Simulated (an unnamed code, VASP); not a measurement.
# Cross-check of LiSc between VASP and the unnamed code

One calculation is typed for both programs; each brings its own data sets. How far apart do they land? The cell is generated by rule, not measured, and may not be a known phase. The cell is taken from a series of runs on this material, whose earlier steps may have relaxed, scaled, displaced or heated it; both programs get it as it stands.

Method: plane waves, with VASP 6.6.1 beside it; PBEsol, in the unnamed code.

The structure was built from a prototype and need not be the compound's stable phase.

### Step 1. Starting point

Symmetry: Pm-3m, No. 221, cubic system. Conventional cell: a = 3.416 Å, b = 3.416 Å, c = 3.416 Å, α = 90.00°, β = 90.00°, γ = 90.00°. Nearest to Sc lie 8 Li at 2.96 Å. Li has 8 Sc at 2.96 Å nearest. Farther neighbours are not listed.

### Step 2. The unnamed code: zone-centre phonons, PBEsol

The unnamed code runs on its default PAW (the set named soft_2) files.

Second derivatives magnify differences that forces hide, and they need a tight electronic threshold.

input.yaml

```yaml
crystal:
  lattice:
    - [3.4156720043, 0.0, 0.0]
    - [0.0, 3.4156720043, 0.0]
    - [0.0, 0.0, 3.4156720043]
  atoms:
    - { symbol: Sc, position: [0.5, 0.5, 0.5] }
    - { symbol: Li, position: [0.0, 0.0, 0.0] }
kpoints:
  mp_grid: { grid: [12, 12, 12] }
hamiltonian:
  xc: pbesol
scf:
  occupations: { method: methfessel_paxton, width: 0.2 }
output:
  eigenvalues: true
phonons:
  method: dfpt
  qmesh: [4, 4, 4]
  temperatures: { t_max: 1000, t_step: 50 }
  qpath:
    path:
      - [[0.0, 0.0, 0.0], [0.0, 0.5, 0.0], [0.5, 0.5, 0.0], [0.0, 0.0, 0.0], [0.5, 0.5, 0.5], [0.0, 0.5, 0.0]]
      - [[0.5, 0.5, 0.5], [0.5, 0.5, 0.0]]
    npoints: 10
```

Started as:

```sh
$ dft run input.yaml --threads 4 --pin off --max-ram 8192MiB --backend cpu --events-out ev --progress --plain --runs-dir out
```

Numbers of over 12 decimals in the logs are rounded to 6 here.

What it wrote:

```text
Engine: dft, aarch64-unknown-linux-gnu
Pseudopotentials: kind: paw
Pseudopotential: Sc, paw, valence charge 11, recommended cutoff 420 eV (normal), Sc.paw
Pseudopotential: Li, paw, valence charge 3, recommended cutoff 420 eV (normal), Li.paw
Functional definition: PBEsol
  exchange = pbesol_x
  correlation = pbesol_c
Crystal: 2 atoms, lattice volume = 39.850 Å³
Basis set: ecut = 420 eV, 751 PW (Γ), exchange–correlation on 48×48×48 points (8 copies of the dense FFT grid, shifted against one another)
Bands: 11, of which v1, the nominal top of the filled ones, is band 7 counted from 1 (6 counted from 0)
Symmetry: 48 space group operations
k-points: 84 of 1728
Non-local potential: Sc, projectors of the file, l = 0: 3, l = 1: 2, l = 2: 3, l = 3: 1
Non-local potential: Li, projectors of the file, l = 0: 3, l = 1: 2, l = 2: 1
PAW form: soft (Blöchl's): semilocal exchange-correlation on the pseudo side does not see the compensation charge
PAW frozen core: Sc, regenerated for the run's functional, and the local potential with it (the file was generated under x = pbe(κ = 0.804, μ = 0.219515), c = pbe(β = 0.066725))
PAW one-centre angular grid: Sc, 590 points (default); XC on 64 Gauss nodes
PAW one-centre angular grid: Li, 110 points (default); XC on 64 Gauss nodes
Initial density: superposition of atomic densities (neutral atoms: chi_scale 0, normalization atom), corrected by the library's trained network
Initial wavefunctions: pseudopotential atomic-orbital guess
Functional: x = pbesol(κ = 0.804, μ = 0.123457), c = pbesol(β = 0.046)
SCF iter   1: F=—  HF=-2313.901900 eV  |F-HF|=—  |Δ(HF+E_count)|=         —  Δρ=4.10e-3  dr2=7.01e-3  ethr=1.77e-3  ⟨swp⟩=4.0  Hψ=4185  notcnv=0
preconditioner: auto → none  [metal: Δε(μ)=0.009 eV  Ē_g=2.851 eV  σ=0.200 eV  W_gap=0.04  n_scr=6 (ndim 8)  ℏωp=11.8 eV  f_vac=0.000  D(μ)=2.83/eV (n_scr^D=26)  sad-step TF]
SCF iter   2: F=—  HF=-2313.899302 eV  |F-HF|=—  |Δ(HF+E_count)|=   2.60e-3  S|Δr|=    0.00e0  Δρ=1.53e-3  dr2=8.71e-4  ethr=5.01e-5  ⟨swp⟩=1.9  Hψ=1986  notcnv=0
SCF iter   3: F=—  HF=-2313.898980 eV  |F-HF|=—  |Δ(HF+E_count)|=   3.22e-4  S|Δr|=    0.00e0  Δρ=4.95e-4  dr2=1.09e-4  ethr=6.22e-6  ⟨swp⟩=2.2  Hψ=1061  notcnv=0
SCF iter   4: F=—  HF=-2313.898958 eV  |F-HF|=—  |Δ(HF+E_count)|=   2.16e-5  S|Δr|=    0.00e0  Δρ=1.35e-4  dr2=8.11e-6  ethr=7.82e-7  ⟨swp⟩=3.0  Hψ=1634  notcnv=0
SCF iter   5: F=—  HF=-2313.898955 eV  |F-HF|=—  |Δ(HF+E_count)|=   3.49e-6  S|Δr|=    0.00e0  Δρ=2.32e-5  dr2=2.19e-7  ethr=5.79e-8  ⟨swp⟩=2.5  Hψ=1317  notcnv=0
SCF iter   6: F=—  HF=-2313.898957 eV  |F-HF|=—  |Δ(HF+E_count)|=   2.02e-6  S|Δr|=    0.00e0  Δρ=1.70e-6  dr2=7.85e-10  ethr=1.56e-9  ⟨swp⟩=2.8  Hψ=1550  notcnv=0
SCF iter   7: F=-2313.898957 eV  HF=-2313.898957 eV  |F-HF|=1.36e-12  |Δ(HF+E_count)|=  5.13e-10  S|Δr|=    0.00e0  Δρ=1.41e-7  dr2=4.07e-12  ethr=1.00e-12  ⟨swp⟩=3.7  Hψ=3840  notcnv=0
SCF 1 converged in 7 iterations: F = -2313.898957 eV  dr2 = 4.07e-12
  greatest PAW one-centre occupation: 1.000 electrons in one spin orbital (limit 2), on the Li atom at site 1 (counted from 0), in its partial waves of l = 0
Initial density: read from a saved state, or passed on in memory by an earlier SCF of this step, an earlier step, the calling program or the single point that the run made first
iter 1 solved again at ethr=2.57e-9 eV; its pass at ethr=3.10e-3 eV (dr2=3.60e-7 eV) is discarded
SCF iter   1: F=—  HF=-2313.898957 eV  |F-HF|=—  |Δ(HF+E_count)|=         —  Δρ=1.35e-7  dr2=3.99e-12  ethr=2.57e-9  ⟨swp⟩=3.0  Hψ=7244  notcnv=0
preconditioner: auto → none  [metal: Δε(μ)=0.005 eV  Ē_g=2.812 eV  σ=0.200 eV  W_gap=0.02  n_scr=6 (ndim 8)  ℏωp=11.8 eV  f_vac=0.000  D(μ)=2.87/eV (n_scr^D=26)]
SCF iter   2: F=-2313.898957 eV  HF=-2313.898957 eV  |F-HF|=9.09e-13  |Δ(HF+E_count)|=  1.16e-10  S|Δr|=    0.00e0  Δρ=6.58e-8  dr2=1.17e-12  ethr=1.00e-12  ⟨swp⟩=3.2  Hψ=2580  notcnv=0
SCF 2 converged in 2 iterations: F = -2313.898957 eV  dr2 = 1.17e-12
phonons: the bands overlap, so this run is a metal and interpolates without the dipole-dipole term. If the crystal is really an insulator or semiconductor, its LO-TO splitting is missing
NSCF: frozen V_eff on 84 k-points
NSCF: frozen V_eff on 196 k-points
DFPT response loops at q = (0, 0, 0) (fractional): preconditioner auto → Kerker (q_TF=auto, 2.292 Å⁻¹) (partly filled bands, converged f_vac=0.000); β = 1.00, the filter's whole step (`scf.mixing.beta` (0.50) is not read by the response loops under this deck's `scf.mixing.preconditioner`; to damp them name `kerker` or `kerker_dos`, under which they read `scf.mixing.beta`, and type it under 1.00, their step now; both keys bind the ground state too); Broyden in place of MSR1
NSCF: frozen V_eff on 1176 k-points
DFPT response loops at q = (0, 0, 0.25) (fractional): mixed as the last ones told, above
NSCF: frozen V_eff on 686 k-points
DFPT response loops at q = (0, 0, -0.5) (fractional): mixed as the last ones told, above
NSCF: frozen V_eff on 2016 k-points
DFPT response loops at q = (0, 0.25, 0.25) (fractional): mixed as the last ones told, above
NSCF: frozen V_eff on 1176 k-points
DFPT response loops at q = (0, 0.25, -0.5) (fractional): mixed as the last ones told, above
NSCF: frozen V_eff on 686 k-points
DFPT response loops at q = (0, -0.5, -0.5) (fractional): mixed as the last ones told, above
NSCF: frozen V_eff on 1872 k-points
DFPT response loops at q = (0.25, 0.25, 0.25) (fractional): mixed as the last ones told, above
NSCF: frozen V_eff on 2016 k-points
DFPT response loops at q = (0.25, 0.25, -0.5) (fractional): mixed as the last ones told, above
NSCF: frozen V_eff on 1176 k-points
DFPT response loops at q = (0.25, -0.5, -0.5) (fractional): mixed as the last ones told, above
NSCF: frozen V_eff on 392 k-points
DFPT response loops at q = (-0.5, -0.5, -0.5) (fractional): mixed as the last ones told, above
SCF converged after 7 iterations
Stability not checked: this state was not tested for a lower state beside it, because cold or Methfessel-Paxton smearing, or corrected tetrahedra, fill the levels in a way that the test cannot read (fill_not_monotonic; see scf.lower_state_search)
Free energy (F): -2313.898957 eV
Harris-Foulkes:  -2313.898957 eV  (|F-HF|=1.36e-12)
Internal energy: -2313.897644 eV  (E = F + TS)
E sigma→0 (E₀):  -2313.898629 eV
Entropy (-TS):   -0.001313 eV (-0.656 meV/atom)
Fermi energy:    6.375430 eV
--- Per-component energies (eV) ---
  E_band       = -274.074197
  E_kinetic    = 281.600732
  E_local      = -1048.234527  (includes V_loc(G=0)·N_el)
  E_nonlocal   = 51.477708
  E_hartree    = 354.688511
  E_xc         = -112.922791
  E_vxc        = -140.936685  (∫ρ·V_xc dr)
  E_paw        = -951.582685  (= ΣΔE_a)
  E_vpaw       = -127.358530  (= ΣTr[D̂ρ^β])
  E_aug_tail   = 0.000028  (compensation charges beyond the density's cutoff)
  E_ewald      = -889.053646
  E_core_change = 0.129025  (= ΣΔE_core)
  E_smearing   = -0.001313  (= −TS)
  E_closure    = -0.000000  (closes the sum)
  Σ components = -2313.898957   (vs F -2313.898957, Δ=0.00e0)
--- Band table (eV; the first three rows and the last of 84) ---
  k-point 0: bands = [... 3 lower, -21.8976, -21.8976, 1.7550, 6.3558, 6.3558, 9.0788, 9.0788, 9.0788]
  k-point 1: bands = [... 3 lower, -21.8968, -21.8968, 1.8420, 6.3585, 6.3854, 8.9614, 8.9614, 9.0857]
  k-point 2: bands = [... 3 lower, -21.8946, -21.8946, 2.0952, 6.3415, 6.4681, 8.6828, 8.6828, 9.1047]
  k-point 83: bands = [... 3 lower, -22.0031, -22.0031, 5.6048, 5.6048, 5.6048, 9.7942, 9.7942, 10.9397]
--- Phonons (Γ-DFPT): 2 representative perturbations + reference (Σ response iterations 6) ---
  ASR residual: 1.206e-4 → 0.000e0 eV/Å²; symmetrization residual: 4.709e-7 eV/Å²
  ASR residual per site (eV/Å²): 1.21e-4 8.67e-6
  Γ frequencies (cm⁻¹): 0.00 0.00 0.00 376.51 376.51 376.51
--- Phonons (arbitrary-q DFPT): 10 irreducible q on the 4×4×4 mesh ---
  q = [0.0000, 0.0000, 0.0000] (star 1, of the zone-centre solve; hermiticity 3.01e-7, symmetrization 1.45e-12): -0.00 0.00 0.00 376.51 376.51 376.51
  q = [0.0000, 0.0000, 0.2500] (star 6, 4 solved perturbations in 1848 linear systems a pass and spin channel, the states on 588 of 1728 k-point pairs; hermiticity 2.87e-8, symmetrization 2.64e-12): 87.61 87.61 107.14 357.63 368.40 368.40
  q = [0.0000, 0.0000, -0.5000] (star 3, 4 solved perturbations in 1078 linear systems a pass and spin channel, the states on 343 of 1728 k-point pairs; hermiticity 1.89e-7, symmetrization 9.00e-8): 120.81 128.86 128.86 321.67 357.17 357.17
  q = [0.0000, 0.2500, 0.2500] (star 12, 4 solved perturbations in 3108 linear systems a pass and spin channel, the states on 1008 of 1728 k-point pairs; hermiticity 3.14e-7, symmetrization 1.11e-13): 70.14 100.46 139.76 345.72 352.02 367.77
  q = [0.0000, 0.2500, -0.5000] (star 12, 6 solved perturbations on 588 of 1728 k-point pairs; hermiticity 4.47e-7, symmetrization 6.59e-8): 104.89 108.48 110.22 329.20 338.51 367.57
  q = [0.0000, -0.5000, -0.5000] (star 3, 4 solved perturbations in 1078 linear systems a pass and spin channel, the states on 343 of 1728 k-point pairs; hermiticity 1.21e-7, symmetrization 2.76e-11): 91.84 91.84 94.91 316.75 316.75 377.53
  q = [0.2500, 0.2500, 0.2500] (star 8, 2 solved perturbations on 936 of 1728 k-point pairs; hermiticity 1.69e-7, symmetrization 1.34e-13): 115.97 122.47 122.47 342.71 342.71 354.23
  q = [0.2500, 0.2500, -0.5000] (star 12, 4 solved perturbations in 3108 linear systems a pass and spin channel, the states on 1008 of 1728 k-point pairs; hermiticity 3.16e-7, symmetrization 8.68e-8): 95.09 131.58 159.89 321.71 335.72 350.47
  q = [0.2500, -0.5000, -0.5000] (star 6, 4 solved perturbations in 1848 linear systems a pass and spin channel, the states on 588 of 1728 k-point pairs; hermiticity 3.16e-7, symmetrization 1.14e-8): 147.29 149.98 149.98 311.95 311.95 344.93
  q = [-0.5000, -0.5000, -0.5000] (star 1, 2 solved perturbations on 196 of 1728 k-point pairs; hermiticity 1.31e-10, symmetrization 6.54e-11): 193.98 193.98 193.98 306.56 306.56 306.56
  sum rule: each row above includes the acoustic sum rule's correction from the zone centre's row sums; it moved no ω² by more than (0.85 cm⁻¹)²
  mesh force constants: q→R imaginary residual 2.10e-18; ASR residual 1.206e-4 → 0.000e0 eV/Å²; symmetrization residual 2.665e-15 eV/Å²
  interpolated dispersion: 62 rows × 6 modes
  density of states and harmonic sums: on the 20×20×20 q-mesh, interpolated from the force constants of a 4×4×4 supercell (no non-analytic term)
  largest difference from the sums on the solved wave vectors: F 1.28e-2 eV, S 1.68e-5 and C_V 4.03e-6 eV/K
  zero-point energy: 0.085553 eV/cell   skipped modes (ω ≤ 0): 3   left out of the sums: 6.25e-5 of the cell's modes: C_V's classical limit lies that fraction below 3 k_B per atom; for a crystal, a wire or a layer, F and S can be off by more, and a phonons.interpolated_qmesh denser along its periods is the remedy for the sampling
```

Run time: 4.6 min. Hardware: 4 threads of Arm Neoverse N1, shared host; peak memory 1.3 GiB.

Reading the cycles: dr2 is the Hartree energy of the density residual (eV), the measure of convergence; HF is the Harris–Foulkes estimate of the energy, which meets the free energy F at convergence.

[end of part 1 of 2]

[Lines on the potential files, build, host, timing and source positions are cut from VASP's logs without a mark.]

[Logs are printed without paths, hosts, clocks, repeated set-up lines and the standing remarks that a program may print on its own settings, such as how far it seeks lower states.]

[Hosts, paths, dates, database ids (printed as entryN), source tags and the programs' standing remarks are cut or masked in the printed files.]

[VASP runs that did not converge can be left out without a line of their own.]
